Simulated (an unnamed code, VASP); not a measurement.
# ZrS2 (1T-ZrS2 bilayer, AA) in two plane-wave programs

Aim: how closely do two programs agree when they are given the same cell, functional and k mesh? Of the first pair: The structure shown is the start of the unnamed-code relaxation below; VASP solves that cell, so the two are compared at the walk's first step.

Program: the unnamed code. Level of theory: plane waves, with VASP 6.6.1 beside it; PBE with D3(BJ). Results are calculated unless marked as measured.

## (1) The structure

The cell holds 6 atoms: 4 S and 2 Zr. Cell: a = 3.680 Å, b = 3.680 Å, c = 42.403 Å, α = 90.0°, β = 90.0°, γ = 120.0°. Vacuum lies along c. The height across the vacuum is the one that the program set for its solve, not the one typed.

## (2) the unnamed code: relaxation, PBE with D3(BJ)

The unnamed code runs on its default PAW (the set named soft_2) files.

The two programs are compared at the cell with which this relaxation starts, whose forces are those of its first step.

Input file input.yaml:

```yaml
crystal:
  lattice:
    - [3.68, 0.0, 0.0]
    - [-1.84, 3.1869734859, 0.0]
    - [0.0, 0.0, 27.3016082603]
  atoms:
    - { symbol: S, position: [0.6666666667, 0.3333333333, 0.3296509097] }
    - { symbol: Zr, position: [0.0, 0.0, 0.3873545457] }
    - { symbol: S, position: [0.3333333333, 0.6666666667, 0.4450581817] }
    - { symbol: S, position: [0.6666666667, 0.3333333333, 0.5549418183] }
    - { symbol: Zr, position: [0.0, 0.0, 0.6126454543] }
    - { symbol: S, position: [0.3333333333, 0.6666666667, 0.6703490903] }
  periodic: [true, true, false]
kpoints:
  mp_grid: { grid: [12, 12, 1] }
hamiltonian:
  xc: pbe
  dispersion: d3bj
scf:
  occupations: { method: fermi_dirac, width: 0.05 }
  convergence: { dr2_threshold: 1.0e-09 }
relax:
  f_tol: 0.004
  max_steps: 90
  cell: {}
output:
  write_potential: true
  write_density: true
  volumetric_format: npy
```

Run with:

```bash
$ dft run input.yaml --threads 8 --pin off --max-ram 12288MiB --backend cpu --events-out ev --progress --plain --runs-dir out
```

Numbers of over 12 decimals in the logs are rounded to 6 here.

Output:

```text
Warning: crystal.periodic: the lattice vector that does not repeat stood 0.000° off the slab's normal, 27.302 Å along it as the deck builds it. The run solves the slab on a vector along the normal, 42.403 Å long, with every atom where it was (on the deck's vector they left 18.00 Å outside them, and the widest stretch free of ions among them is 3.00 Å). A fractional position that the run reports is one of the run's ce [...]
Warning: relax.cell: scf.convergence.dr2_threshold = 1e-9 eV is looser than the 1.61051307942e-10 eV advised for a relaxation that steers and ends on the stress (1e-10 eV for each atom of the cell: 6, times the square of relax.cell.stress_2d_tol = 0.05 N/m over 19.3 Å (the atoms' height at the walk's start and 5 Å past either face), 2.590e-2 GPa, over a crystal's default 0.05). What an SCF threshold leaves in a stress goes as its square root, and in the free energy as the threshold itself, and one threshold admits the most on a small cell: [figures from the program's tests cut] Set scf.convergence.dr2_threshold to 1.61051307942e-10 eV or tighter. [rest of the remark cut]
crystal.periodic: the lattice vector that does not repeat stood 0.000° off the slab's normal, 27.302 Å along it as the deck builds it. The run solves the slab on a vector along the normal, 42.403 Å long, with every atom where it was (on the deck's vector they left 18.00 Å outside them, and the widest stretch free of ions among them is 3.00 Å). A fractional position that the run reports is one of the run's cell, which [...]
Engine: dft, aarch64-unknown-linux-gnu
Pseudopotentials: kind: paw
Pseudopotential: S, paw, valence charge 6, recommended cutoff 420 eV (normal), S.paw
Pseudopotential: Zr, paw, valence charge 12, recommended cutoff 420 eV (normal), Zr.paw
Functional definition: PBE
  parameter kappa = 0.804
  parameter beta = 0.066725
  exchange = pbe_x(kappa = kappa, mu = beta*pi^2/3)
  correlation = pbe_c(beta = beta)
Crystal: 6 atoms, lattice volume = 497.308 Å³
[...]
SCF iter   6: F=—  HF=-11987.027593 eV  |F-HF|=—  |Δ(HF+E_count)|=   5.02e-5  Δρ=1.20e-4  dr2=9.55e-5  ethr=1.59e-6  ⟨swp⟩=2.9  Hψ=1008  notcnv=0  defer=4
SCF iter   7: F=—  HF=-11987.027595 eV  |F-HF|=—  |Δ(HF+E_count)|=   1.54e-6  Δρ=3.18e-5  dr2=3.44e-6  ethr=1.99e-7  ⟨swp⟩=2.8  Hψ=1120  notcnv=0  defer=4
SCF iter   8: F=—  HF=-11987.027756 eV  |F-HF|=—  |Δ(HF+E_count)|=   1.62e-4  Δρ=5.14e-6  dr2=2.32e-7  ethr=7.17e-9  ⟨swp⟩=3.3  Hψ=1271  notcnv=0  defer=4
SCF iter   9: F=—  HF=-11987.027756 eV  |F-HF|=—  |Δ(HF+E_count)|=   7.29e-8  Δρ=1.28e-6  dr2=1.72e-8  ethr=4.83e-10  ⟨swp⟩=3.3  Hψ=1209  notcnv=0  defer=4
SCF iter  10: F=—  HF=-11987.027756 eV  |F-HF|=—  |Δ(HF+E_count)|=   7.88e-9  Δρ=6.06e-7  dr2=2.28e-9  ethr=3.58e-11  ⟨swp⟩=3.1  Hψ=1162  notcnv=0  defer=4
SCF iter  11: F=-11987.027756 eV  HF=-11987.027756 eV  |F-HF|=4.71e-10  |Δ(HF+E_count)|=  8.55e-11  Δρ=1.62e-7  dr2=5.02e-10  ethr=2.08e-12  ⟨swp⟩=11.1  Hψ=4412  notcnv=0
SCF 5 converged in 11 iterations: F = -11987.027756 eV  dr2 = 5.02e-10
relax step   5: F+E_penalty+E_count = -11987.02775636 eV  Δ(F+E_penalty+E_count) = -6.438e-3 eV  max|allowed force component| = 2.090e-2 eV/Å  Δτ_max = 0.0535 Å  P = -0.021 N/m  Ω = 487.189 Å³  energy of the carried Pulay correction = +2.375e-4 eV  fix = [c, alpha, beta]  reactions: c -0.000 N/m  (11 SCF iters, accepted)
[...]
relax step   6: F+E_penalty+E_count = -11987.02851418 eV  Δ(F+E_penalty+E_count) = -7.578e-4 eV  max|allowed force component| = 2.783e-3 eV/Å  Δτ_max = 0.0241 Å  P = +0.022 N/m  Ω = 486.799 Å³  energy of the carried Pulay correction = +2.467e-4 eV  fix = [c, alpha, beta]  reactions: c +0.000 N/m  (9 SCF iters, accepted)
[...]
relax step   7: F+E_penalty+E_count = -11987.02823216 eV  Δ(F+E_penalty+E_count) = +2.820e-4 eV  max|allowed force component| = 2.774e-3 eV/Å  Δτ_max = 0.0000 Å  P = +0.024 N/m  Ω = 486.799 Å³  fix = [c, alpha, beta]  reactions: c +0.000 N/m  stress off target by 2.36e-2 N/m on what of the cell is left free  SCF on the basis re-selected at this cell (its energy is not comparable with the rows above)  (4 SCF iters)
basis re-selected at this cell: Δ(F+E_penalty+E_count) = +2.820e-4 eV, ΔP = +0.001 N/m vs the last step (what re-selecting the basis moved, of the pressure what is left beyond the Pulay correction that the steps carried, after the strain that the cell walked since its last selection, with what the two solves' SCF thresholds leave and, on support functions, any second-order correction that the steps lacked; it is no m [...]
SCF converged after 4 iterations
Free energy (F): -11987.028232 eV
Harris-Foulkes:  -11987.028232 eV  (|F-HF|=5.24e-10)
Internal energy: -11987.028229 eV  (E = F + TS)
E sigma→0 (E₀):  -11987.028231 eV
Entropy (-TS):   -0.000003 eV (-0.000 meV/atom)
Fermi energy:    -5.892349 eV
--- Per-component energies (eV) ---
  E_band       = -971.248838
  E_kinetic    = 1094.289228
  E_local      = -130063.447692  (includes V_loc(G=0)·N_el)
  E_nonlocal   = 269.272326
  E_hartree    = 64320.708531
  E_xc         = -714.040469
  E_vxc        = -734.321632  (∫ρ·V_xc dr)
  E_paw        = -8307.712053  (= ΣΔE_a)
  E_vpaw       = -178.456260  (= ΣTr[D̂ρ^β])
  E_aug_tail   = 0.000054  (compensation charges beyond the density's cutoff)
  E_ewald      = 61415.707231
  E_disp       = -1.805385  (pairwise vdW)
  E_smearing   = -0.000003  (= −TS)
  E_closure    = 0.000000  (closes the sum)
  Σ components = -11987.028232   (vs F -11987.028232, Δ=0.00e0)
--- Forces (eV/Å), atoms counted from 1 ---
  atom   1  S      0.00000000     0.00000000     0.00124614
  atom   2  Zr    -0.00000000    -0.00000000     0.00277429
  atom   3  S      0.00000000    -0.00000000    -0.00127465
  atom   4  S     -0.00000000     0.00000000     0.00127465
  atom   5  Zr    -0.00000000     0.00000000    -0.00277429
  atom   6  S      0.00000000    -0.00000000    -0.00124614
  max |Σ_I F_I| component: 1.86e-17 eV/Å
--- 2D stress c σ (N/m, compression-positive) ---
        0.023646       0.000000      -0.000000
        0.000000       0.023646      -0.000000
       -0.000000      -0.000000       0.000000
  P = ½ c Tr σ = 0.0236 N/m
--- Band table (eV; the first three rows and the last of 19) ---
  k-point 0: bands = ["-55.2386", "-55.2386", "-33.3111", "-33.3106", "-33.1506", "-33.1506", "-33.1506", "-33.1506", "-19.0037", "-18.8080", "-17.8573", "-17.6031", "-10.5850", "-9.9188", "-9.0502", "-9.0502", "-9.0206", "-9.0206", "-7.7313", "-6.7154", "-6.4760", "-6.4760", "-6.3793", "-6.3793", "-4.7358", "-4.7358", "-4.7112", "-4.7112", "-3.9076", "-3.6810"]
  k-point 1: bands = ["-55.2372", "-55.2372", "-33.3069", "-33.3064", "-33.1700", "-33.1700", "-33.1547", "-33.1547", "-18.9308", "-18.7359", "-17.8610", "-17.6184", "-10.4980", "-9.8511", "-9.2364", "-9.1345", "-9.0106", "-8.9748", "-7.4835", "-6.9801", "-6.8512", "-6.6880", "-6.6055", "-6.5768", "-4.6743", "-4.6399", "-4.4866", "-4.4595", "-3.8203", "-3.5525"]
  k-point 2: bands = ["-55.2333", "-55.2333", "-33.2954", "-33.2950", "-33.2225", "-33.2225", "-33.1660", "-33.1660", "-18.7277", "-18.5365", "-17.8687", "-17.6585", "-10.2760", "-9.7062", "-9.5432", "-9.2483", "-8.9159", "-8.8634", "-7.9052", "-7.8014", "-7.0860", "-7.0636", "-6.9373", "-6.5669", "-4.7408", "-4.7180", "-3.9872", "-3.9822", "-3.5717", "-3.2823"]
  k-point 18: bands = ["-55.2149", "-55.2149", "-33.3444", "-33.3444", "-33.3439", "-33.3439", "-33.2397", "-33.2395", "-17.7392", "-17.7392", "-17.6689", "-17.6689", "-9.8349", "-9.8349", "-9.7021", "-9.6547", "-9.6547", "-9.4378", "-8.3370", "-8.3370", "-8.1948", "-8.1773", "-8.1773", "-7.8402", "-3.9850", "-3.9214", "-3.3448", "-3.3448", "-3.1458", "-3.1458"]
  the weakly bound empty levels are not read free of the cell's end (no_gap_told)
--- Relaxed structure (6 steps of the walk, 5 accepted, 1 SCFs on fresh bases) ---
  F+E_penalty+E_count = -11987.02823216 eV   max|allowed force component| = 2.774e-3 eV/Å   (the final SCF, on the basis selected at the relaxed cell)
  cell:  # Å, volume = 486.7991 Å³
    - [3.640912, 0.0, 0]
    - [-1.820456, 3.153122, 0]
    - [0, 0, 42.403217]
  atoms:
    - { symbol: S, position: [0.666667, 0.333333, 0.219711] }
    - { symbol: Zr, position: [0, 0, 0.254185] }
    - { symbol: S, position: [0.333333, 0.666667, 0.288595] }
    - { symbol: S, position: [0.666667, 0.333333, 0.355262] }
    - { symbol: Zr, position: [0, 0, 0.389672] }
    - { symbol: S, position: [0.333333, 0.666667, 0.424146] }
```

It took 24 s on 8 threads of Arm Neoverse V1, shared host; peak memory 1.4 GiB.

## (3) VASP: single point, PBE with D3(BJ), start cell, pair 1

The same cell, functional, mesh and smearing now go to VASP, with its own data sets.

Lines of VASP's logs that name or quote its potential files are left out.

Input file INCAR:

```
SYSTEM = ZrS2
PREC = Accurate
ENCUT = 400
EDIFF = 1E-06
NELM = 120
ISMEAR = -1
SIGMA = 0.05
LREAL = .FALSE.
ALGO = Normal
GGA = PE
IVDW = 12
NBANDS = 30
LASPH = .TRUE.
LORBIT = 11
LWAVE = .FALSE.
LCHARG = .FALSE.
ISIF = 2
LDIPOL = .TRUE.
IDIPOL = 3
DIPOL = 0.5 0.5 0.322
LVHAR = .TRUE.
GGA_COMPAT = .FALSE.
EFERMI = MIDGAP
NELMDL = -8
KPAR = 2
```

Input file POSCAR:

```
ZrS2
1.0
    3.6800000000      0.0000000000      0.0000000000
   -1.8400000000      3.1869730000      0.0000000000
    0.0000000000      0.0000000000     42.4032170000
S Zr
4 2
Direct
    0.6666666144      0.3333332287      0.2122480471
    0.3333333856      0.6666667713      0.2865538244
    0.6666666144      0.3333332287      0.3573031735
    0.3333333856      0.6666667713      0.4316089508
    0.0000000000      0.0000000000      0.2494009358
    0.0000000000      0.0000000000      0.3944560621
```

Input file KPOINTS:

```
Automatic mesh
0
Gamma
12 12 1
0 0 0
```

PAW data sets: S and Zr_sv (PBE family, release 64).

Run with:

```bash
$ mpirun -np 2 vasp_std
```

Output:

```text
[banner, memory and clock lines left out]
running    2 mpi-ranks, on    1 nodes
 distrk:  each k-point on    1 cores,    2 groups
 distr:  one band on    1 cores,    1 groups

 POSCAR found type information on POSCAR S Zr
 POSCAR found :  2 types and       6 ions
 LDA part: xc-table for (Slater+PW92), standard interpolation
 POSCAR, INCAR and KPOINTS ok, starting setup
 FFT: planning ... GRIDC
 FFT: planning ... GRID_SOFT
 FFT: planning ... GRID
 WAVECAR not read
 entering main loop
       N       E                     dE             d eps       ncg     rms          rms(c)
DAV:   1     0.390051136412E+03    0.39005E+03   -0.18018E+04  1420   0.100E+03
DAV:   2     0.655397773745E+01   -0.38350E+03   -0.37585E+03  1576   0.269E+02
DAV:   3    -0.437305732021E+02   -0.50285E+02   -0.49789E+02  1642   0.905E+01
DAV:   4    -0.471017358487E+02   -0.33712E+01   -0.33632E+01  1868   0.211E+01
DAV:   5    -0.471891562325E+02   -0.87420E-01   -0.87393E-01  1640   0.312E+00
DAV:   6    -0.471913424800E+02   -0.21862E-02   -0.21861E-02  1706   0.557E-01
DAV:   7    -0.471914168494E+02   -0.74369E-04   -0.74368E-04  1736   0.934E-02
DAV:   8    -0.471914206772E+02   -0.38278E-05   -0.38277E-05  1690   0.212E-02    0.192E+01
DAV:   9    -0.426176596760E+02    0.45738E+01   -0.17734E+01  1230   0.182E+01    0.103E+01
DAV:  10    -0.425176933086E+02    0.99966E-01   -0.17474E+00  1668   0.566E+00    0.413E+00
DAV:  11    -0.425308423330E+02   -0.13149E-01   -0.24737E-01  1432   0.226E+00    0.124E+00
DAV:  12    -0.425320804884E+02   -0.12382E-02   -0.22876E-02  1506   0.836E-01    0.814E-01
DAV:  13    -0.425318668360E+02    0.21365E-03   -0.53448E-03  1532   0.464E-01    0.297E-01
DAV:  14    -0.425316355817E+02    0.23125E-03   -0.72012E-04  1358   0.152E-01    0.949E-02
[...]
DAV:  21    -0.425318405463E+02   -0.33945E-04   -0.70527E-07   768   0.409E-03    0.413E-03
DAV:  22    -0.425318758503E+02   -0.35304E-04   -0.14561E-06   912   0.345E-03    0.325E-03
DAV:  23    -0.425318942999E+02   -0.18450E-04   -0.39831E-07   746   0.234E-03    0.270E-03
DAV:  24    -0.425319099933E+02   -0.15693E-04   -0.41177E-07   750   0.160E-03    0.997E-04
DAV:  25    -0.425319149411E+02   -0.49478E-05   -0.11897E-07   662   0.973E-04    0.543E-04
DAV:  26    -0.425319180083E+02   -0.30672E-05   -0.89590E-08   660   0.830E-04    0.270E-04
DAV:  27    -0.425319193750E+02   -0.13668E-05   -0.49573E-08   576   0.553E-04    0.323E-04
DAV:  28    -0.425319196757E+02   -0.30069E-06   -0.16348E-08   570   0.353E-04
   1 F= -.44206974E+02 E0= -.44206959E+02  d E =-.299918E-04
```

[end of part 1 of 2]

[Lines on the potential files, build, host, timing and source positions are cut from VASP's logs without a mark.]

[Logs are printed without paths, hosts, clocks, repeated set-up lines and the standing remarks that a program may print on its own settings, such as how far it seeks lower states.]

[Hosts, paths, dates, database ids (printed as entryN), source tags and the programs' standing remarks are cut or masked in the printed files.]

[VASP runs that did not converge can be left out without a line of their own.]
